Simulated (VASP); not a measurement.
# CoS (P-6m2) in VASP: settings compared, part 2 of 3

VASP 6.6.1. The steps go on from the part before.

## (3) Density of states, PBE+U, collinear spin, antiferromagnetic start

POSCAR

```
CoS
1.0
    3.4555228400      0.0000000000      0.0000000000
   -1.7277614200      2.9925705600      0.0000000000
    0.0000000000      0.0000000000      6.7448381800
Co S
2 2
Direct
    0.0000000000      0.0000000000      0.0000000000
    0.0000000000      0.0000000000      0.5000000000
    0.6666666667      0.3333333333      0.2500000000
    0.6666666667      0.3333333333      0.7500000000
```

INCAR.step1

```
  PREC = Accurate
  ENCUT = 520
  EDIFF = 1E-6
  ISMEAR = -1
  SIGMA = 0.05
  LREAL = F
  LASPH = T
  NELM = 120
  ALGO = Normal
  ISIF = 2
  LWAVE = F
  LCHARG = T
  ISPIN = 2
  MAGMOM = 2 -2 0 0
  LMAXMIX = 4
  LDAU = T
  LDAUTYPE = 2
  LDAUL = 2 -1
  LDAUU = 6 0
  LDAUJ = 0 0
  LDAUPRINT = 1
  GGA = PE
  NBANDS = 27
```

KPOINTS.step1

```
Automatic mesh
0
Gamma
  9 9 4
```

INCAR.step2

```
  PREC = Accurate
  ENCUT = 520
  EDIFF = 1E-6
  ISMEAR = -5
  SIGMA = 0.05
  LREAL = F
  LASPH = T
  NELM = 120
  ALGO = Normal
  ISIF = 2
  LWAVE = F
  LCHARG = F
  ISPIN = 2
  MAGMOM = 2 -2 0 0
  LORBIT = 11
  LMAXMIX = 4
  LDAU = T
  LDAUTYPE = 2
  LDAUL = 2 -1
  LDAUU = 6 0
  LDAUJ = 0 0
  LDAUPRINT = 1
  GGA = PE
  NBANDS = 27
  NEDOS = 1001
  ICHARG = 11
```

KPOINTS.step2

```
Automatic mesh
0
Gamma
  14 14 6
```

Potentials or basis: VASP PAW PBE potentials, release 64 (Co, S).

The run is started by

```
> cat potpaw_PBE.64/Co/POTCAR potpaw_PBE.64/S/POTCAR > POTCAR
> cp INCAR.step1 INCAR
> cp KPOINTS.step1 KPOINTS
> mpirun -np 1 vasp_std > vasp.out
> cp INCAR.step2 INCAR
> cp KPOINTS.step2 KPOINTS
> mpirun -np 1 vasp_std > vasp.out
```

OUTCAR:

```text
PREC = Accurate
   ENCUT = 520
   EDIFF = 1E-6
   ISMEAR = -5
   LREAL = F
   LASPH = T
   NELM = 120
   ISIF = 2
   ISPIN = 2
   LORBIT = 11
   GGA = PE
   ICHARG = 11

 ion  position               nearest neighbor table
   1  0.000  0.000  0.000-   3 2.61   4 2.61   3 2.61   4 2.61   3 2.61   4 2.61
   2  0.000  0.000  0.500-   3 2.61   4 2.61   3 2.61   4 2.61   3 2.61   4 2.61
   3  0.667  0.333  0.250-   1 2.61   2 2.61   1 2.61   2 2.61   1 2.61   2 2.61
   4  0.667  0.333  0.750-   1 2.61   2 2.61   1 2.61   2 2.61   1 2.61   2 2.61

  LATTYP: Found a hexagonal cell.
 ALAT       =     3.4555228400
 C/A-ratio  =     1.9519009112

  Lattice vectors:

 A1 = (   3.4555228400,   0.0000000000,   0.0000000000)
 A2 = (  -1.7277614200,   2.9925705600,   0.0000000000)
 A3 = (   0.0000000000,   0.0000000000,   6.7448381800)

Analysis of symmetry for initial positions (statically):
=====================================================================
 Subroutine PRICEL returns following result:

  LATTYP: Found a hexagonal cell.
 ALAT       =     3.4555228400
 C/A-ratio  =     0.9759504556
[... 12 lines left out ...]
 Subroutine GETGRP returns: Found 12 space group operations
 (whereof 12 operations were pure point group operations)
 out of a pool of 24 trial point group operations.

The static configuration has the point symmetry D_3h.

Analysis of symmetry for dynamics (positions and initial velocities):
=====================================================================
 Subroutine PRICEL returns following result:

  LATTYP: Found a hexagonal cell.
 ALAT       =     3.4555228400
 C/A-ratio  =     0.9759504556
[... 12 lines left out ...]
 Subroutine GETGRP returns: Found 12 space group operations
 (whereof 12 operations were pure point group operations)
 out of a pool of 24 trial point group operations.

The dynamic configuration has the point symmetry D_3h.

Analysis of structural, dynamic, and magnetic symmetry:
=====================================================================
 Subroutine PRICEL returns following result:

  LATTYP: Found a hexagonal cell.
 ALAT       =     3.4555228400
 C/A-ratio  =     0.9759504556
[... 12 lines left out ...]
 Subroutine GETGRP returns: Found 12 space group operations
 (whereof 12 operations were pure point group operations)
 out of a pool of 24 trial point group operations.

The overall configuration has the point symmetry D_3h.

 Subroutine INISYM returns: Found 12 space group operations
 (whereof 12 operations are pure point group operations),
 and found     2 'primitive' translations

----------------------------------------------------------------------------------------

                                     Primitive cell

  volume of cell :      34.8738

  direct lattice vectors                    reciprocal lattice vectors
     3.455522840  0.000000000  0.000000000     0.289391807  0.167080438  0.000000000
    -1.727761420  2.992570560  0.000000000     0.000000000  0.334160876  0.000000000
[... 161 lines left out ...]

atom =   2  type =  1  l = 2

 onsite density matrix

spin component  1

  0.6542 -0.0000  0.0000  0.0000  0.0000
 -0.0000  0.0731 -0.0000  0.0000  0.0000
  0.0000 -0.0000  0.9557 -0.0000 -0.0000
  0.0000  0.0000 -0.0000  0.0731 -0.0000
  0.0000  0.0000 -0.0000 -0.0000  0.6542

spin component  2

  0.9616  0.0000 -0.0000  0.0000  0.0000
  0.0000  0.9734  0.0000  0.0000  0.0000
 -0.0000  0.0000  0.9636  0.0000 -0.0000
  0.0000  0.0000  0.0000  0.9734  0.0000
  0.0000  0.0000 -0.0000  0.0000  0.9616

 occupancies and eigenvectors

  o =  0.0731  v =  0.0000 -1.0000 -0.0000 -0.0000 -0.0000  0.0000  0.0000  0.0000  0.0000  0.0000      0.0000  0.0000  0.0000  0.0000  0.0000  0.0000  0.0000  0.0000  0.0000  0.0000
  o =  0.0731  v =  0.0000 -0.0000 -0.0000  1.0000 -0.0000  0.0000  0.0000  0.0000  0.0000  0.0000      0.0000  0.0000  0.0000  0.0000  0.0000  0.0000  0.0000  0.0000  0.0000  0.0000
  o =  0.6542  v =  0.0000 -0.0000 -0.0000 -0.0000 -1.0000  0.0000  0.0000  0.0000  0.0000  0.0000      0.0000  0.0000  0.0000  0.0000  0.0000  0.0000  0.0000  0.0000  0.0000  0.0000
  o =  0.6542  v =  1.0000  0.0000  0.0000  0.0000  0.0000  0.0000  0.0000  0.0000  0.0000  0.0000      0.0000  0.0000  0.0000  0.0000  0.0000  0.0000  0.0000  0.0000  0.0000  0.0000
  o =  0.9557  v =  0.0000 -0.0000  1.0000  0.0000 -0.0000  0.0000  0.0000  0.0000  0.0000  0.0000      0.0000  0.0000  0.0000  0.0000  0.0000  0.0000  0.0000  0.0000  0.0000  0.0000
  o =  0.9616  v =  0.0000  0.0000  0.0000  0.0000  0.0000  0.0000  0.0000 -0.0000  0.0000 -1.0000      0.0000  0.0000  0.0000  0.0000  0.0000  0.0000  0.0000  0.0000  0.0000  0.0000
  o =  0.9616  v =  0.0000  0.0000  0.0000  0.0000  0.0000  1.0000  0.0000  0.0000  0.0000  0.0000      0.0000  0.0000  0.0000  0.0000  0.0000  0.0000  0.0000  0.0000  0.0000  0.0000
  o =  0.9636  v =  0.0000  0.0000  0.0000  0.0000  0.0000  0.0000  0.0000  1.0000 -0.0000 -0.0000      0.0000  0.0000  0.0000  0.0000  0.0000  0.0000  0.0000  0.0000  0.0000  0.0000
  o =  0.9734  v =  0.0000  0.0000  0.0000  0.0000  0.0000  0.0000 -1.0000  0.0000  0.0000 -0.0000      0.0000  0.0000  0.0000  0.0000  0.0000  0.0000  0.0000  0.0000  0.0000  0.0000
  o =  0.9734  v =  0.0000  0.0000  0.0000  0.0000  0.0000  0.0000  0.0000  0.0000  1.0000  0.0000      0.0000  0.0000  0.0000  0.0000  0.0000  0.0000  0.0000  0.0000  0.0000  0.0000

 number of electron      29.9999995 magnetization       0.0000000

 Free energy of the ion-electron system (eV)
  ---------------------------------------------------
  ext. energy  EPLUGINS =         0.00000000
  ---------------------------------------------------
  free energy    TOTEN  =       -15.12093552 eV

  energy without entropy =      -15.12093552  energy(sigma->0) =      -15.12093552

 E-fermi :   5.3109     XC(G=0): -10.5302

 val. band max:        5.3997501983   @ k =   0.0000   0.0000   0.3333
 cond. band min:       5.2929578540   @ k =   0.5000  -0.0000   0.5000
 fundamental gap:     -0.1067923442
 Fermi energy:         5.3108824189

 spin component 1

 k-point     1 :       0.0000    0.0000    0.0000
  band No.  band energies     occupation
      1      -8.0005      1.00000
      2      -6.9905      1.00000
      3      -0.8093      1.00000
      4      -0.0460      1.00000
      5      -0.0460      1.00000
      6       0.6927      1.00000
[... 1433 lines left out ...]
     26      16.6861      0.00000
     27      17.4141      0.00000

 [... further k-points ...]

------------------------ aborting loop because EDIFF is reached ----------------------------------------

  FORCE on cell =-STRESS in cart. coord.  units (eV):
  Direction    XX          YY          ZZ          XY          YZ          ZX
  --------------------------------------------------------------------------------------
  -------------------------------------------------------------------------------------
  Total       -3.6599005     -3.6599005     -5.9151630      0.0000000      0.0000000      0.0000000
  in kB      -84.0717632    -84.0717631   -135.8775144      0.0000000      0.0000000      0.0000000
  external PRESSURE =    -101.3403469 kB  Pullay stress =       0.0000000 kB

 VOLUME and BASIS-vectors are now :
 -----------------------------------------------------------------------------
  energy-cutoff  :      520.00
  volume of cell :       69.75
      direct lattice vectors                 reciprocal lattice vectors
     3.455522840  0.000000000  0.000000000     0.289391807  0.167080438  0.000000000
    -1.727761420  2.992570560  0.000000000     0.000000000  0.334160876  0.000000000
     0.000000000  0.000000000  6.744838180     0.000000000  0.000000000  0.148261526

 POSITION                                       TOTAL-FORCE (eV/Angst)
 -----------------------------------------------------------------------------------
      0.00000      0.00000      0.00000        -0.000000      0.000000     -0.000000
      0.00000      0.00000      3.37242        -0.000000      0.000000      0.000000
      1.72776      0.99752      1.68621         0.000000     -0.000000     -0.000000
      1.72776      0.99752      5.05863         0.000000     -0.000000     -0.000000
 -----------------------------------------------------------------------------------
    total drift:                               -0.000130      0.000075      0.000000

  FREE ENERGIE OF THE ION-ELECTRON SYSTEM (eV)
  ---------------------------------------------------
  free  energy   TOTEN  =       -15.1209355224 eV

  energy  without entropy=      -15.1209355224  energy(sigma->0) =      -15.12093552

 total charge

# of ion       s       p       d       tot
------------------------------------------
    1        0.268   0.246   7.215   7.729
    2        0.268   0.246   7.215   7.729
    3        1.348   2.327   0.000   3.675
    4        1.348   2.327   0.000   3.675
--------------------------------------------------
tot          3.233   5.145  14.430  22.808

 magnetization (x)

# of ion       s       p       d       tot
------------------------------------------
    1        0.016   0.010   2.429   2.455
    2       -0.016  -0.010  -2.429  -2.455
    3        0.000   0.000   0.000   0.000
    4        0.000   0.000   0.000   0.000
--------------------------------------------------
tot          0.000  -0.000   0.000  -0.000
```

Wall time 3.9 min (1 thread of AMD EPYC 9R45 (Zen 5), shared host); peak memory 0.36 GiB.

Results:

| Item | Value |
| --- | --- |
| Net moment | 0.00 μB per cell |
| Site moments | Co +2.46, -2.46; S +0.00 μB |
| Valence electrons inside the program's atomic spheres | Co 7.73; S 3.67 |

States per cell in windows of 0.5 eV (zero at the Fermi level; states under -8 eV left out):
```tsv
from (eV)	up	down	Co1_d_up	Co2_d_down	Co1_d_down	Co2_d_up	S3_p_up	S3_p_down
-8.0	0.00	0.00	0.00	0.00	0.00	0.00	0.00	0.00
-7.5	0.00	0.00	0.00	0.00	0.00	0.00	0.00	0.00
-7.0	0.00	0.00	0.00	0.00	0.00	0.00	0.00	0.00
-6.5	0.00	0.00	0.00	0.00	0.00	0.00	0.00	0.00
-6.0	1.58	1.58	1.16	1.16	0.01	0.01	0.06	0.06
-5.5	1.46	1.46	0.97	0.97	0.02	0.02	0.07	0.07
-5.0	1.15	1.15	0.76	0.76	0.03	0.03	0.05	0.05
-4.5	1.57	1.57	1.10	1.10	0.10	0.10	0.05	0.05
-4.0	0.77	0.77	0.30	0.30	0.06	0.06	0.07	0.07
-3.5	0.82	0.82	0.19	0.19	0.14	0.14	0.09	0.09
-3.0	1.16	1.16	0.15	0.15	0.47	0.47	0.09	0.09
-2.5	0.73	0.73	0.06	0.06	0.23	0.23	0.09	0.09
-2.0	0.82	0.82	0.06	0.06	0.15	0.15	0.14	0.14
-1.5	0.98	0.98	0.05	0.05	0.24	0.24	0.17	0.17
-1.0	1.05	1.05	0.05	0.05	0.43	0.43	0.15	0.15
-0.5	1.08	1.08	0.03	0.03	0.56	0.56	0.12	0.12
0.0	0.87	0.87	0.02	0.02	0.52	0.52	0.09	0.09
0.5	0.17	0.17	0.01	0.01	0.06	0.06	0.03	0.03
1.0	0.00	0.00	0.00	0.00	0.00	0.00	0.00	0.00
1.5	0.00	0.00	0.00	0.00	0.00	0.00	0.00	0.00
2.0	0.10	0.10	0.00	0.00	0.01	0.01	0.00	0.00
2.5	0.29	0.29	0.00	0.00	0.08	0.08	0.00	0.00
3.0	0.62	0.62	0.01	0.01	0.37	0.37	0.01	0.01
3.5	1.20	1.20	0.01	0.01	0.87	0.87	0.03	0.03
4.0	0.52	0.52	0.01	0.01	0.22	0.22	0.02	0.02
4.5	0.35	0.35	0.01	0.01	0.05	0.05	0.02	0.02
5.0	0.52	0.52	0.01	0.01	0.05	0.05	0.04	0.04
5.5	0.43	0.43	0.01	0.01	0.03	0.03	0.04	0.04
6.0	0.53	0.53	0.01	0.01	0.03	0.03	0.03	0.03
6.5	0.59	0.59	0.02	0.02	0.03	0.03	0.03	0.03
7.0	0.52	0.52	0.01	0.01	0.02	0.02	0.03	0.03
7.5	0.46	0.46	0.01	0.01	0.02	0.02	0.02	0.02
```

Eigenvalues of the final occupation matrices:
| site | spin | trace | eigenvalues |
| --- | --- | --- | --- |
| site 1 d | 1 | 4.83 | 0.96 0.96 0.96 0.97 0.97 |
| site 1 d | 2 | 2.41 | 0.07 0.07 0.65 0.65 0.96 |
| site 2 d | 1 | 2.41 | 0.07 0.07 0.65 0.65 0.96 |
| site 2 d | 2 | 4.83 | 0.96 0.96 0.96 0.97 0.97 |

Caveat: tetrahedron occupations give inexact forces and stress in metals. The state reached can hang on the start; a lower one may exist.

(Part 2 of 3 ends here.)
